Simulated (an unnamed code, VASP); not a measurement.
## SnW (h-BN type (invented)) in two plane-wave programs

Aim: how closely do two programs agree when they are given the same cell, functional and k mesh? The cell is generated by rule, not measured, and may not be a known phase. The cell is taken from a series of runs on this material, whose earlier steps may have relaxed, scaled, displaced or heated it; both programs get it as it stands.

Program: the unnamed code. Level of theory: plane waves, with VASP 6.6.1 beside it; PBEsol. Results are calculated unless marked as measured.

**1. The structure**

Symmetry: P6_3/mmc, No. 194, hexagonal system. The conventional cell has a = 4.661 Å, b = 4.661 Å, c = 5.318 Å, α = 90.00°, β = 90.00°, γ = 120.00°. Nearest to W lie 5 Sn at 2.66 to 2.69 Å. Sn has 5 W at 2.66 to 2.69 Å nearest. Farther neighbours are not listed.

**2. The unnamed code: relaxation of cell and atoms, PBEsol**

The unnamed code runs on its default PAW (the set named soft_2) files.

The relaxed volume is the usual yardstick between codes: in a stiff, nearly cubic crystal its relative difference is about their pressure difference at one cell divided by the bulk modulus.

Contents of input.yaml:

```yaml
crystal:
  lattice:
    - [4.6605485205, 2.69e-07, 0.0]
    - [-2.3302744932, 4.0361532798, 0.0]
    - [0.0, 0.0, 5.3177693046]
  atoms:
    - { symbol: W, position: [0.3333333333, 0.6666666667, 0.25] }
    - { symbol: W, position: [0.6666666667, 0.3333333333, 0.75] }
    - { symbol: Sn, position: [0.6666666667, 0.3333333333, 0.25] }
    - { symbol: Sn, position: [0.3333333333, 0.6666666667, 0.75] }
kpoints:
  mp_grid: { grid: [12, 12, 8] }
hamiltonian:
  xc: pbesol
scf:
  occupations: { method: gaussian, width: 0.1 }
output:
  forces: true
  stress: true
  eigenvalues: true
  write_density: true
  write_potential: true
  elf: true
  volumetric_format: npy
relax:
  adjacent_minimum: "off"
  f_tol: 0.005
  max_steps: 80
  cell: { stress_tol: 0.05 }
```

The run is started by

```console
dft run input.yaml --threads 2 --pin off --max-ram 5120MiB --backend cpu --events-out ev --progress --plain --runs-dir out
```

Numbers of over 12 decimals in the logs are rounded to 6 here.

Log:

```text
Engine: dft, aarch64-unknown-linux-gnu
Pseudopotentials: kind: paw
Pseudopotential: W, paw, valence charge 14, recommended cutoff 420 eV (normal), W.paw
Pseudopotential: Sn, paw, valence charge 14, recommended cutoff 420 eV (normal), Sn.paw
Functional definition: PBEsol
  exchange = pbesol_x
  correlation = pbesol_c
Crystal: 4 atoms, lattice volume = 100.031 Å³
Basis set: ecut = 420 eV, 1967 PW (Γ), exchange–correlation on 64×64×72 points (8 copies of the dense FFT grid, shifted against one another)
Bands: 34, of which v1, the nominal top of the filled ones, is band 28 counted from 1 (27 counted from 0)
Symmetry: 24 space group operations
Space group: P63/mmc (ITA 194), of the structure as read, at distance tolerance 4.6e-5 Å
k-points: 95 of 1152
Non-local potential: W, projectors of the file, l = 0: 3, l = 1: 2, l = 2: 2, l = 3: 1
Non-local potential: Sn, projectors of the file, l = 0: 2, l = 1: 2, l = 2: 2, l = 3: 2
PAW form: soft (Blöchl's): semilocal exchange-correlation on the pseudo side does not see the compensation charge
PAW frozen core: W, regenerated for the run's functional, and the local potential with it (the file was generated under x = pbe(κ = 0.804, μ = 0.219515), c = pbe(β = 0.066725))
PAW frozen core: Sn, regenerated for the run's functional, and the local potential with it (the file was generated under x = pbe(κ = 0.804, μ = 0.219515), c = pbe(β = 0.066725))
PAW one-centre angular grid: W, 590 points (default); XC on 64 Gauss nodes
PAW one-centre angular grid: Sn, 590 points (default); XC on 64 Gauss nodes
Initial density: superposition of atomic densities (neutral atoms: chi_scale 0, normalization atom), corrected by the library's trained network
Initial wavefunctions: pseudopotential atomic-orbital guess
Functional: x = pbesol(κ = 0.804, μ = 0.123457), c = pbesol(β = 0.046)
SCF iter   1: F=—  HF=-32406.114869 eV  |F-HF|=—  |Δ(HF+E_count)|=         —  Δρ=6.53e-3  dr2=3.28e-2  ethr=1.77e-3  ⟨swp⟩=6.1  Hψ=13066  notcnv=0
preconditioner: auto → LDOS  [metal: Δε(μ)=0.007 eV  Ē_g=13.543 eV  σ=0.100 eV  W_gap=0.04  n_scr=22 (ndim 8)  ℏωp=23.5 eV  f_vac=0.047  D(μ)=3.11/eV (n_scr^D=22)  β→1.0]
SCF iter   2: F=—  HF=-32406.110785 eV  |F-HF|=—  |Δ(HF+E_count)|=   4.08e-3  Δρ=3.08e-3  dr2=7.50e-3  ethr=5.85e-5  ⟨swp⟩=2.1  Hψ=6870  notcnv=0  defer=8
SCF iter   3: F=—  HF=-32406.108099 eV  |F-HF|=—  |Δ(HF+E_count)|=   2.69e-3  Δρ=3.53e-4  dr2=1.45e-4  ethr=1.34e-5  ⟨swp⟩=2.0  Hψ=5818  notcnv=0  defer=8
SCF iter   4: F=—  HF=-32406.108117 eV  |F-HF|=—  |Δ(HF+E_count)|=   1.85e-5  Δρ=8.47e-5  dr2=7.54e-6  ethr=2.59e-7  ⟨swp⟩=2.0  Hψ=4271  notcnv=0  defer=8
SCF iter   5: F=—  HF=-32406.108103 eV  |F-HF|=—  |Δ(HF+E_count)|=   1.39e-5  Δρ=1.66e-5  dr2=2.56e-7  ethr=1.35e-8  ⟨swp⟩=2.0  Hψ=5690  notcnv=0  defer=7
SCF iter   6: F=-32406.108103 eV  HF=-32406.108103 eV  |F-HF|=4.37e-10  |Δ(HF+E_count)|=   1.13e-7  Δρ=2.52e-6  dr2=6.49e-9  ethr=1.79e-10  ⟨swp⟩=11.4  Hψ=22942  notcnv=0
SCF 1 converged in 6 iterations: F = -32406.108103 eV  dr2 = 6.49e-9
  greatest PAW one-centre occupation: 1.000 electrons in one spin orbital (limit 2), on the W atom at site 1 (counted from 0), in its partial waves of l = 0
relax step   1: F+E_penalty+E_count = -32406.10810335 eV  Δ(F+E_penalty+E_count) = +0.000e0 eV  max|allowed force component| = 1.850e-17 eV/Å  Δτ_max = 0.0000 Å  P = +0.414 GPa  Ω = 100.031 Å³  (6 SCF iters, dr2 threshold 1.00e-7 eV, accepted)
[...]
relax step   2: F+E_penalty+E_count = -32406.10686102 eV  Δ(F+E_penalty+E_count) = +1.242e-3 eV  max|allowed force component| = 3.701e-17 eV/Å  Δτ_max = 0.0000 Å  P = -0.571 GPa  Ω = 100.766 Å³  energy of the carried Pulay correction = -2.634e-4 eV  (5 SCF iters, dr2 threshold 4.00e-7 eV, rejected (line search))
[...]
relax step   3: F+E_penalty+E_count = -32406.10989051 eV  Δ(F+E_penalty+E_count) = -1.787e-3 eV  max|allowed force component| = 1.295e-16 eV/Å  Δτ_max = 0.0000 Å  P = -0.006 GPa  Ω = 100.325 Å³  energy of the carried Pulay correction = -1.084e-4 eV  (7 SCF iters, accepted)
[...]
relax step   4: F+E_penalty+E_count = -32406.11000237 eV  Δ(F+E_penalty+E_count) = -1.119e-4 eV  max|allowed force component| = 1.526e-16 eV/Å  Δτ_max = 0.0000 Å  P = -0.007 GPa  Ω = 100.325 Å³  stress off target by 4.51e-2 GPa  SCF on the basis re-selected at this cell (its energy is not comparable with the rows above)  (4 SCF iters)
basis re-selected at this cell: Δ(F+E_penalty+E_count) = -1.119e-4 eV, ΔP = -0.001 GPa vs the last step (what re-selecting the basis moved, of the pressure what is left beyond the Pulay correction that the steps carried, after the strain that the cell walked since its last selection, with what the two solves' SCF thresholds leave and, on support functions, any second-order correction that the steps lacked; it is no m [...]
SCF converged after 4 iterations
Free energy (F): -32406.110002 eV
Harris-Foulkes:  -32406.110002 eV  (|F-HF|=1.09e-11)
Internal energy: -32406.095276 eV  (E = F + TS)
E sigma→0 (E₀):  -32406.102639 eV
Entropy (-TS):   -0.014727 eV (-3.682 meV/atom)
Fermi energy:    11.973630 eV
--- Per-component energies (eV) ---
  E_band       = -570.353031
  E_kinetic    = 1276.484678
  E_local      = -4194.347235  (includes V_loc(G=0)·N_el)
  E_nonlocal   = -46.635593
  E_hartree    = 2016.592314
  E_xc         = -1283.446075
  E_vxc        = -664.623212  (∫ρ·V_xc dr)
  E_paw        = -25009.443574  (= ΣΔE_a)
  E_vpaw       = -974.416398  (= ΣTr[D̂ρ^β])
  E_aug_tail   = -0.000111  (compensation charges beyond the density's cutoff)
  E_ewald      = -5166.312943
  E_core_change = 1.013264  (= ΣΔE_core)
  E_smearing   = -0.014727  (= −TS)
  E_closure    = 0.000000  (closes the sum)
  Σ components = -32406.110002   (vs F -32406.110002, Δ=0.00e0)
--- Forces (eV/Å), atoms counted from 1 ---
  atom   1  W      0.00000000    -0.00000000     0.00000000
  atom   2  W     -0.00000000     0.00000000     0.00000000
  atom   3  Sn     0.00000000     0.00000000     0.00000000
  atom   4  Sn    -0.00000000    -0.00000000     0.00000000
  max |Σ_I F_I| component: 1.88e-17 eV/Å
--- Stress (GPa, compression-positive) ---
        0.011620       0.000000       0.000000
        0.000000       0.011620       0.000000
        0.000000       0.000000      -0.045071
  P = ⅓ Tr σ = -0.0073 GPa (-0.073 kbar)
--- Band table (eV; the first three rows and the last of 95) ---
  k-point 0: bands = [... 24 lower, 9.5984, 10.7457, 10.7457, 11.7246, 12.3367, 12.3367, 13.1954, 15.1126, ... 2 higher]
  k-point 1: bands = [... 24 lower, 9.4657, 10.9392, 10.9392, 11.3676, 12.3903, 12.3903, 13.7542, 14.8589, ... 2 higher]
  k-point 2: bands = [... 24 lower, 9.2326, 10.4924, 11.3473, 11.3473, 12.4660, 12.4660, 14.6962, 14.8666, ... 2 higher]
  k-point 94: bands = [... 24 lower, 9.8281, 9.8281, 11.3538, 11.3538, 12.5980, 12.5980, 12.7209, 12.7209, ... 2 higher]
--- Relaxed structure (3 steps of the walk, 2 accepted, 1 SCFs on fresh bases) ---
  F+E_penalty+E_count = -32406.11000237 eV   max|allowed force component| = 1.526e-16 eV/Å   (the final SCF, on the basis selected at the relaxed cell)
  cell:  # Å, volume = 100.3246 Å³
    - [4.657545, 2.6882038788489487e-7, 0.0]
    - [-2.328773, 4.033552, 0.0]
    - [0.0, 0.0, 5.340264]
  atoms:
    - { symbol: W, position: [0.333333, 0.666667, 0.250000] }
    - { symbol: W, position: [0.666667, 0.333333, 0.75] }
    - { symbol: Sn, position: [0.666667, 0.333333, 0.250000] }
    - { symbol: Sn, position: [0.333333, 0.666667, 0.75] }
```

Wall time 45 s (2 threads of Arm Neoverse V1, shared host).

**3. VASP: relaxation of cell and atoms, PBEsol**

The same cell, functional, mesh and smearing now go to VASP, with its own data sets.

Lines of VASP's logs that name or quote its potential files are left out.

Contents of INCAR:

```
SYSTEM = SnW
PREC = Accurate
ENCUT = 600
EDIFF = 1E-07
NELM = 120
ISMEAR = 0
SIGMA = 0.1
LREAL = .FALSE.
ALGO = Normal
GGA = PS
NBANDS = 26
LASPH = .TRUE.
LORBIT = 11
LWAVE = .FALSE.
LCHARG = .FALSE.
ISIF = 3
IBRION = 2
NSW = 80
EDIFFG = -0.005
GGA_COMPAT = .FALSE.
NELMIN = 4
KPAR = 2
```

Contents of POSCAR:

```
SnW
1.0
    4.6605490000      0.0000000000      0.0000000000
   -2.3302740000      4.0361530000      0.0000000000
    0.0000000000      0.0000000000      5.3177690000
W Sn
2 2
Direct
    0.3333331903      0.6666667191      0.2500000000
    0.6666665237      0.3333333857      0.7500000000
    0.6666665237      0.3333333857      0.2500000000
    0.3333331903      0.6666667191      0.7500000000
```

Contents of KPOINTS:

```
Automatic mesh
0
Gamma
12 12 8
0 0 0
```

PAW data sets: W and Sn_d (PBE family, release 64).

The run is started by

```console
mpirun -np 2 vasp_std
```

Log:

```text
[banner, memory and clock lines left out]
running    2 mpi-ranks, on    1 nodes
 distrk:  each k-point on    1 cores,    2 groups
 distr:  one band on    1 cores,    1 groups

 POSCAR found type information on POSCAR W Sn
 POSCAR found :  2 types and       4 ions
|                                                                             |
|               ----> ADVICE to this user running VASP <----                  |
|                                                                             |
|     You enforced a specific xc type in the INCAR file but a different       |
|     [... a line on the potential file left out ...]
|     I HOPE YOU KNOW WHAT YOU ARE DOING!                                     |
|                                                                             |

 LDA part: xc-table for (Slater+PW92), standard interpolation
 POSCAR, INCAR and KPOINTS ok, starting setup
 FFT: planning ... GRIDC
 FFT: planning ... GRID_SOFT
 FFT: planning ... GRID
 WAVECAR not read
 entering main loop
       N       E                     dE             d eps       ncg     rms          rms(c)
DAV:   1     0.355397841943E+03    0.35540E+03   -0.21250E+04  4986   0.221E+03
DAV:   2     0.196528368977E+02   -0.33575E+03   -0.32944E+03  4982   0.536E+02
DAV:   3    -0.283503055258E+02   -0.48003E+02   -0.46710E+02  6104   0.173E+02
DAV:   4    -0.310506338558E+02   -0.27003E+01   -0.26019E+01  6150   0.407E+01
DAV:   5    -0.311396464453E+02   -0.89013E-01   -0.88180E-01  6376   0.744E+00    0.195E+01
DAV:   6    -0.297949906634E+02    0.13447E+01   -0.55451E+00  6332   0.867E+00    0.706E+00
DAV:   7    -0.296831410035E+02    0.11185E+00   -0.26395E-01  6242   0.566E+00    0.362E+00
DAV:   8    -0.296563081254E+02    0.26833E-01   -0.63013E-02  6298   0.219E+00    0.218E-01
DAV:   9    -0.296555743926E+02    0.73373E-03   -0.81450E-03  6138   0.124E+00    0.128E-01
DAV:  10    -0.296556109549E+02   -0.36562E-04   -0.44826E-04  6580   0.146E-01    0.336E-02
DAV:  11    -0.296556187469E+02   -0.77921E-05   -0.46808E-05  6340   0.571E-02    0.883E-03
DAV:  12    -0.296556197856E+02   -0.10387E-05   -0.47046E-06  6044   0.164E-02    0.334E-03
DAV:  13    -0.296556200333E+02   -0.24769E-06   -0.47439E-07  5018   0.422E-03    0.172E-03
DAV:  14    -0.296556199398E+02    0.93561E-07   -0.72634E-08  2962   0.196E-03
   1 F= -.29655620E+02 E0= -.29648311E+02  d E =-.296556E+02
[...]
2 F= -.29654661E+02 E0= -.29647185E+02  d E =0.959289E-03
[...]
3 F= -.29656931E+02 E0= -.29649553E+02  d E =-.131103E-02
[...]
4 F= -.29656919E+02 E0= -.29649543E+02  d E =0.119370E-04
 trial-energy change:    0.000012  1 .order    0.000013   -0.000084    0.000109
 step:   0.3897(harm=  0.3857)  dis= 0.00000  next Energy=   -29.656950 (dE=-0.186E-04)
 bond charge predicted
       N       E                     dE             d eps       ncg     rms          rms(c)
DAV:   1    -0.296572339298E+02   -0.31490E-03   -0.67032E-03  6010   0.112E+00    0.105E-01
DAV:   2    -0.296570085533E+02    0.22538E-03   -0.44066E-04  5936   0.294E-01    0.452E-02
DAV:   3    -0.296569551514E+02    0.53402E-04   -0.18443E-04  6512   0.175E-01    0.110E-02
DAV:   4    -0.296569539432E+02    0.12082E-05   -0.69090E-06  5368   0.232E-02    0.773E-03
DAV:   5    -0.296569506106E+02    0.33327E-05   -0.36358E-06  5728   0.103E-02    0.205E-03
DAV:   6    -0.296569494722E+02    0.11384E-05   -0.37593E-07  3978   0.694E-03    0.143E-03
DAV:   7    -0.296569493025E+02    0.16973E-06   -0.15511E-07  3172   0.227E-03    0.924E-04
DAV:   8    -0.296569493042E+02   -0.17599E-08   -0.32612E-08  2518   0.161E-03
   5 F= -.29656949E+02 E0= -.29649572E+02  d E =-.183372E-04
 curvature:  -0.20 expect dE=-0.394E-06 dE for cont linesearch -0.391E-06
 trial: gam= 0.00000 g(F)=  0.163E-40 g(S)=  0.201E-05 ort =-0.139E-04 (trialstep = 0.787E+00)
 search vector abs. value=  0.201E-05
 reached required accuracy - stopping structural energy minimisation
```

OUTCAR, selected parts (step 3):

```text
ion  position               nearest neighbor table
   1  0.333  0.667  0.250-   4 2.66   4 2.66   3 2.69   3 2.69   3 2.69
   2  0.667  0.333  0.750-   3 2.66   3 2.66   4 2.69   4 2.69   4 2.69
   3  0.667  0.333  0.250-   2 2.66   2 2.66   1 2.69   1 2.69   1 2.69
   4  0.333  0.667  0.750-   1 2.66   1 2.66   2 2.69   2 2.69   2 2.69

  LATTYP: Found a hexagonal cell.
 ALAT       =     4.6605490000
 C/A-ratio  =     1.1410177213

 Subroutine GETGRP returns: Found 24 space group operations
 (whereof 12 operations were pure point group operations)

The static configuration has the point symmetry D_3d.
 The point group associated with its full space group is D_6h.

 Found     95 irreducible k-points:

   k-points           NKPTS =     95   k-points in BZ     NKDIM =     95   number of bands    NBANDS=     26

   dimension x,y,z NGX =    40 NGY =   40 NGZ =   42
   dimension x,y,z NGXF=    80 NGYF=   80 NGZF=   84

   ENCUT  =  600.0 eV  44.10 Ry    6.64 a.u.   9.31  9.31 10.62*2*pi/ulx,y,z

   NELECT =      40.0000    total number of electrons

 k-points in reciprocal lattice and weights: Automatic mesh
   0.00000000  0.00000000  0.00000000       0.001
   0.08333333  0.00000000  0.00000000       0.005
   0.16666667  0.00000000  0.00000000       0.005
   0.25000000  0.00000000  0.00000000       0.005
   0.33333333  0.00000000  0.00000000       0.005
   0.41666667  0.00000000  0.00000000       0.005
   0.50000000  0.00000000  0.00000000       0.003
   0.08333333  0.08333333  0.00000000       0.005
   0.16666667  0.08333333  0.00000000       0.010
[...]
0.33333333  0.25000000  0.50000000       0.010
   0.33333333  0.33333333  0.50000000       0.002

 average (electrostatic) potential at core
       1 -39.5910       2 -39.5910       3-100.3155       4-100.3155

 E-fermi :   5.8263

 k-point     1 :       0.0000    0.0000    0.0000
  band No.  band energies     occupation
    ...
     16       3.4495      2.00000
     17       3.4495      2.00000
     18       4.5936      2.00000
     19       4.5936      2.00000
     20       5.5764      1.99959
     21       6.1858      0.00000
     22       6.1858      0.00000
     23       7.0673      0.00000
     24       9.0204      0.00000
     25       9.0835      0.00000
    ...

 k-point     2 :       0.0833    0.0000    0.0000
  band No.  band energies     occupation
    ...
     16       3.3922      2.00000
     17       3.5342      2.00000
     18       4.5310      2.00000
     19       4.5617      2.00000
     20       5.6348      1.99326
     21       6.2253      0.00000
     22       6.2675      0.00000
     23       7.0467      0.00000
     24       8.8521      0.00000
     25       8.8526      0.00000
    ...

 k-point     3 :       0.1667    0.0000    0.0000
  band No.  band energies     occupation
    ...
     16       3.2910      2.00000
     17       3.7608      2.00000
     18       4.3661      2.00000
     19       4.4816      2.00000
     20       5.7519      1.70787
     21       6.3260      0.00000
     22       6.4909      0.00000
     23       6.9245      0.00000
     24       8.3058      0.00000
     25       8.4516      0.00000
    ...

  Total        0.0079967      0.0079967      0.0062464      0.0000000      0.0000000      0.0000000
  in kB        0.1282572      0.1282571      0.1001842      0.0000000      0.0000000      0.0000000
  external PRESSURE =       0.1188995 kB  Pullay stress =       0.0000000 kB

  energy-cutoff  :      600.00
  volume of cell :       99.89
      direct lattice vectors                 reciprocal lattice vectors
     4.651399969 -0.000000001  0.000000000     0.214989037  0.124123977  0.000000000
    -2.325699486  4.028229712 -0.000000000     0.000000000  0.248248008  0.000000000
     0.000000000 -0.000000000  5.331390547    -0.000000000  0.000000000  0.187568326

 POSITION                                       TOTAL-FORCE (eV/Angst)
 -----------------------------------------------------------------------------------
     -0.00000      2.68549      1.33285         0.000000     -0.000000      0.000000
      2.32570      1.34274      3.99854         0.000000      0.000000      0.000000
      2.32570      1.34274      1.33285        -0.000000     -0.000000      0.000000
     -0.00000      2.68549      3.99854         0.000000      0.000000      0.000000
 -----------------------------------------------------------------------------------
    total drift:                                0.000826     -0.000206     -0.000007

  FREE ENERGIE OF THE ION-ELECTRON SYSTEM (eV)
  ---------------------------------------------------
  free  energy   TOTEN  =       -29.6569493042 eV

  energy  without entropy=      -29.6421953152  energy(sigma->0) =      -29.64957231

 reached required accuracy - stopping structural energy minimisation

 total charge
# of ion       s       p       d       tot
------------------------------------------
    1        0.521   0.368   4.158   5.047
    2        0.521   0.368   4.158   5.047
    3        1.144   1.451  10.066  12.661
    4        1.144   1.451  10.066  12.661
--------------------------------------------------
tot          3.330   3.637  28.448  35.415

[... 3 further parts left out ...]
```

The data set W keeps the semicore shell frozen, which is cheaper and a little less accurate. The run keeps the 24 symmetry operations of its start, so it cannot find a distortion of lower symmetry.

**4. Side by side**

Known differences besides the potentials themselves: the data sets hold 56 valence electrons in the unnamed code (on its default PAW (the set named soft_2) files) and 40 in VASP; the cutoff is 420 eV in the unnamed code and 600 eV in VASP; the unnamed code makes its cores anew for this functional, VASP keeps those of its PBE data sets; the unnamed code adds a Pulay correction to the stress that steers its cell, VASP none. Total energies have different zeros and are not compared.

Compared:

| quantity | unnamed code | VASP | difference |
| --- | --- | --- | --- |
| volume (Å³) | 100.32 | 99.89 | +0.43 % |
| edge a after relaxation, in the typed setting (Å) | 4.657 | 4.651 | +0.13 % |
| edge c after relaxation, in the typed setting (Å) | 5.340 | 5.331 | +0.17 % |

**5. What came out**

| Item | Value |
| --- | --- |
| difference in volume (relaxation of cell and atoms, PBEsol) | 0.43 % |

What this shows: The difference in volume is 0.43 % (relaxation of cell and atoms, PBEsol), within the 1.2 % picked in this series as the mark of a large difference, as far as the stopping tolerances let one tell. The data sets hold unlike numbers of valence electrons (56 in the unnamed code and 40 in VASP), so part of the differences may come from the potentials. 1 further pair of this series is not shown here. Such differences can come from data sets, numerical settings and the points named under the comparisons, not from the functional's error against experiment.

[Lines on the potential files, build, host, timing and source positions are cut from VASP's logs without a mark.]

[Logs are printed without paths, hosts, clocks, repeated set-up lines and the standing remarks that a program may print on its own settings, such as how far it seeks lower states.]

[Hosts, paths, dates, database ids (printed as entryN), source tags and the programs' standing remarks are cut or masked in the printed files.]

[VASP runs that did not converge can be left out without a line of their own.]
